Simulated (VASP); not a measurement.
A convergence study with VASP on AgBr (rock salt): one setting is varied, all else stays as given below, so the limit is that of these other settings.

```
AgBr
1.0
    0.00000     2.88500     2.88500
    2.88500     0.00000     2.88500
    2.88500     2.88500     0.00000
Ag Br
1 1
Cartesian
  0.00000   0.00000   0.00000
  2.88500   2.88500   2.88500
```

These are PBE GGA, VASP's PBE PAW potentials (set 64) (plane waves; VASP 6.6.1) values and carry that method's errors. The tightest run used: 600 eV cut-off, 7×7×7 Γ-centred mesh, Gaussian smearing of 0.010 eV, potentials Ag Br.

Task: The settings run are ENCUT = 200; ENCUT = 300; ENCUT = 400; ENCUT = 500; ENCUT = 600. From which on does the mean ε∞ stay within 0.05  of the tightest run?

Result: From ENCUT = 300 on: it is off by 0.02 there and by no more than 0.05 in any finer run, while ENCUT = 200 is off by 0.09.
| setting | mean ε∞ | highest Γ mode without LO–TO splitting, so the TO mode (cm⁻¹) | plane waves | difference judged () |
|---|---|---|---|---|
| ENCUT = 200 | 5.99 | 77.4 | 331 | 0.09 |
| ENCUT = 300 | 6.10 | 81.6 | 577 | 0.02 |
| ENCUT = 400 | 6.08 | 80.4 | 893 | 0.00 |
| ENCUT = 500 | 6.08 | 80.6 | 1243 | 0.00 |
| ENCUT = 600 | 6.08 | 80.7 | 1639 | 0.00 |

Left out are rungs that failed or repeat a setting and relaxations that didn't move; long series are thinned to 24 rows.

The compound is AgBr in the rock salt structure. The cell was not relaxed at this level.
